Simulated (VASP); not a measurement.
Calculation: PBEsol GGA, VASP's PBE PAW potentials (set 64) (plane waves; VASP).

VASP input:

**KPOINTS**
```
Automatic mesh
0
Gamma
9 9 9
0 0 0
```

File POSCAR:
```
InSb
1.0
  0.0000000000   3.2610398187   3.2610398187
  3.2610398187   0.0000000000   3.2610398187
  3.2610398187   3.2610398187   0.0000000000
In Sb
1 1
Cart
  0.0000000000   0.0000000000   0.0000000000
  1.6305199094   1.6305199094   1.6305199094
```

**INCAR**
```
# general
SYSTEM  = InSb
PREC    = Accurate
ENCUT   = 400
LREAL   = .FALSE.
LASPH   = .TRUE.

# electronic loop
EDIFF   = 1E-6
NELM    = 100
ALGO    = Normal
LMAXMIX = 4

# smearing
ISMEAR  = 1
SIGMA   = 0.1

# functional
GGA     = PS

# ions
IBRION  = 2
NSW     = 60
ISIF    = 3
EDIFFG  = -0.01

# output
LWAVE   = .FALSE.
LCHARG  = .FALSE.
```

POTCAR, in this order: In_d Sb (PBE.64 set). Program: vasp_std.

Output

**OSZICAR**
```
       N       E                     dE             d eps       ncg     rms          rms(c)
DAV:   1     0.101589145230E+03    0.10159E+03   -0.69048E+03   910   0.111E+03
DAV:   2    -0.105412547602E+01   -0.10264E+03   -0.10020E+03   950   0.281E+02
DAV:   3    -0.766368166968E+01   -0.66096E+01   -0.65171E+01  1185   0.804E+01
DAV:   4    -0.783090320308E+01   -0.16722E+00   -0.16718E+00  1080   0.154E+01
DAV:   5    -0.783933577495E+01   -0.84326E-02   -0.84323E-02  1318   0.272E+00    0.394E+00
DAV:   6    -0.772085167941E+01    0.11848E+00   -0.20466E-01  1284   0.832E+00    0.224E+00
DAV:   7    -0.769852896351E+01    0.22323E-01   -0.73996E-02  1200   0.322E+00    0.615E-01
DAV:   8    -0.769775484175E+01    0.77412E-03   -0.78245E-03  1221   0.122E+00    0.263E-01
DAV:   9    -0.769813161411E+01   -0.37677E-03   -0.73212E-04  1010   0.279E-01    0.712E-02
DAV:  10    -0.769813544140E+01   -0.38273E-05   -0.36287E-05  1227   0.486E-02    0.368E-02
DAV:  11    -0.769815788937E+01   -0.22448E-04   -0.37970E-05   975   0.548E-02    0.226E-02
DAV:  12    -0.769815837835E+01   -0.48898E-06   -0.99702E-07   783   0.897E-03
   1 F= -.76981584E+01 E0= -.76981953E+01  d E =-.769816E+01
       N       E                     dE             d eps       ncg     rms          rms(c)
DAV:   1    -0.769864541660E+01   -0.48753E-03   -0.12030E-02  1140   0.220E+00    0.133E-01
DAV:   2    -0.769823683271E+01    0.40858E-03   -0.90304E-04  1115   0.686E-01    0.483E-02
DAV:   3    -0.769817140455E+01    0.65428E-04   -0.20495E-04  1210   0.291E-01    0.246E-02
DAV:   4    -0.769817089639E+01    0.50817E-06   -0.65042E-06   930   0.248E-02
   2 F= -.76981709E+01 E0= -.76982064E+01  d E =-.125180E-04
```

**OUTCAR**
```
------------------------ aborting loop because EDIFF is reached ----------------------------------------
  FORCE on cell =-STRESS in cart. coord.  units (eV):
  Direction    XX          YY          ZZ          XY          YZ          ZX
  --------------------------------------------------------------------------------------
  Total        0.0100944      0.0100944      0.0100944     -0.0000000      0.0000000     -0.0000000
  in kB        0.2335755      0.2335755      0.2335755     -0.0000000      0.0000000     -0.0000000
  external PRESSURE =       0.2335755 kB  Pullay stress =       0.0000000 kB
  volume of cell :       69.24
      direct lattice vectors                 reciprocal lattice vectors
     0.000000000  3.259200484  3.259200484    -0.153411857  0.153411857  0.153411857
     3.259200484  0.000000000  3.259200484     0.153411857 -0.153411857  0.153411857
     3.259200484  3.259200484  0.000000000     0.153411857  0.153411857 -0.153411857
  FREE ENERGIE OF THE ION-ELECTRON SYSTEM (eV)
  ---------------------------------------------------
  free  energy   TOTEN  =        -7.6981708964 eV

  energy  without entropy=       -7.6982773875  energy(sigma->0) =       -7.69820639

 reached required accuracy - stopping structural energy minimisation
```
(Selected blocks of OUTCAR.)

File CONTCAR:
```
InSb
   1.00000000000000
     0.0000000000000000    3.2592004840972884    3.2592004840972884
     3.2592004840972884    0.0000000000000000    3.2592004840972884
     3.2592004840972884    3.2592004840972884    0.0000000000000000
  In              Sb
     1     1
Direct
     0.0000000000000000    0.0000000000000000    0.0000000000000000
     0.2500000000000000    0.2500000000000000    0.2500000000000000
```

**OUTCAR**
```
 val. band max:        4.7728277447   @ k =   0.0000   0.0000   0.0000

 cond. band min:       5.2313475290   @ k =   0.4444   0.0000   0.0000


 Fermi energy:         4.7772101817

 k-point     1 :       0.0000    0.0000    0.0000
  band No.  band energies     occupation
      1      -9.7274      2.00000
      2      -9.7274      2.00000
      3      -9.7274      2.00000
      4      -9.6459      2.00000
      5      -9.6459      2.00000
      6      -5.8619      2.00000
      7       4.4085      2.00000
      8       4.7728      1.07410
      9       4.7728      1.07410
     10       4.7728      1.07410
     11       7.7053      0.00000
     12       7.7053      0.00000
     13       7.7053      0.00000

 k-point     2 :       0.1111    0.0000    0.0000
  band No.  band energies     occupation
      1      -9.7329      2.00000
      2      -9.7250      2.00000
      3      -9.7250      2.00000
      4      -9.6461      2.00000
      5      -9.6461      2.00000
      6      -5.7522      2.00000
      7       3.0652      2.00000
      8       4.6072      2.03708
      9       4.6072      2.03708
     10       5.5619     -0.00000
     11       7.9356      0.00000
     12       7.9356      0.00000
     13       7.9513      0.00000

 k-point     3 :       0.2222    0.0000    0.0000
  band No.  band energies     occupation
      1      -9.7466      2.00000
      2      -9.7191      2.00000
      3      -9.7191      2.00000
      4      -9.6461      2.00000
      5      -9.6461      2.00000
      6      -5.4393      2.00000
      7       1.5152      2.00000
      8       4.2717      2.00000
      9       4.2717      2.00000
     10       5.5967     -0.00000
     11       8.3514      0.00000
     12       8.3514      0.00000
     13       9.0277      0.00000

 k-point     4 :       0.3333    0.0000    0.0000
  band No.  band energies     occupation
      1      -9.7619      2.00000
      2      -9.7133      2.00000
      3      -9.7133      2.00000
...
```

Unless said otherwise, spin-orbit coupling is left out, though it shifts the bands of the heavy elements here.

The compound is InSb in the zinc blende structure. This run relaxes it. PBEsol wrongly closes the gap of this direct-gap semiconductor: bands 8 to 10 meet at Γ and are partly filled, with the single level of band 7 below them. The printed valence band maximum and conduction band minimum therefore don't bound a real gap. Symmetry was kept, so distortions that lower it aren't found. The start is the result of an earlier pass.
